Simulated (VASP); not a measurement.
OSZICAR of a VASP run on TiN (rock salt):

OSZICAR:
```
       N       E                     dE             d eps       ncg     rms          rms(c)
DAV:   1     0.138852456184E+03    0.13885E+03   -0.91424E+03  3960   0.173E+03
DAV:   2    -0.228298421465E+02   -0.16168E+03   -0.15500E+03  4148   0.436E+02
DAV:   3    -0.351686887883E+02   -0.12339E+02   -0.12120E+02  4836   0.121E+02
DAV:   4    -0.358672213805E+02   -0.69853E+00   -0.69478E+00  5660   0.261E+01
DAV:   5    -0.358840274143E+02   -0.16806E-01   -0.16806E-01  4992   0.382E+00    0.193E+01
DAV:   6    -0.254000655733E+02    0.10484E+02   -0.26955E+01  5284   0.861E+01    0.452E+00
DAV:   7    -0.260463881011E+02   -0.64632E+00   -0.23673E+00  4684   0.212E+01    0.433E+00
DAV:   8    -0.259956378302E+02    0.50750E-01   -0.23884E-01  4476   0.633E+00    0.216E+00
DAV:   9    -0.259952632775E+02    0.37455E-03   -0.11044E-01  4784   0.358E+00    0.711E-01
DAV:  10    -0.260015368527E+02   -0.62736E-02   -0.62948E-02  4020   0.288E+00    0.311E-01
DAV:  11    -0.260141995296E+02   -0.12663E-01   -0.20727E-02  4100   0.176E+00    0.150E-01
DAV:  12    -0.260154274461E+02   -0.12279E-02   -0.76773E-03  6036   0.748E-01    0.122E-01
DAV:  13    -0.260152015915E+02    0.22585E-03   -0.20543E-04  4360   0.160E-01    0.906E-02
DAV:  14    -0.260151715530E+02    0.30038E-04   -0.26147E-04  4320   0.180E-01    0.333E-02
DAV:  15    -0.260151410690E+02    0.30484E-04   -0.29316E-05  4852   0.605E-02    0.109E-02
DAV:  16    -0.260151463595E+02   -0.52906E-05   -0.10059E-05  5780   0.260E-02    0.422E-03
DAV:  17    -0.260151395673E+02    0.67923E-05   -0.91682E-07  4076   0.140E-02    0.252E-03
DAV:  18    -0.260151405407E+02   -0.97346E-06   -0.82416E-07  4248   0.107E-02    0.116E-03
DAV:  19    -0.260151382730E+02    0.22677E-05   -0.18066E-07  2032   0.479E-03    0.617E-04
DAV:  20    -0.260151383817E+02   -0.10865E-06   -0.26946E-08  2012   0.187E-03    0.409E-04
DAV:  21    -0.260151389051E+02   -0.52347E-06   -0.43425E-09  1988   0.902E-04    0.340E-04
DAV:  22    -0.260151388376E+02    0.67583E-07   -0.26752E-09  2004   0.619E-04
   1 F= -.26015139E+02 E0= -.26015139E+02  d E =0.000000E+00
       N       E                     dE             ncg
```

**Question.** Which electronic solver shows in the log?

**Answer.** It is blocked Davidson (ALGO = Normal, or the opening steps of other solvers). The INCAR had ALGO = Normal.

**Question.** Can the final energy be trusted as converged?

**Answer.** The calculation finished and met its thresholds. It stopped with EDIFF = 1E-7, NELM = 100 (r2SCAN meta-GGA, plane waves, VASP's PBE PAW potentials (set 64)).

The compound is TiN in the rock salt structure. The cell was not relaxed at this level. The electron count is odd and the run is not spin-polarised, which forces a metal.
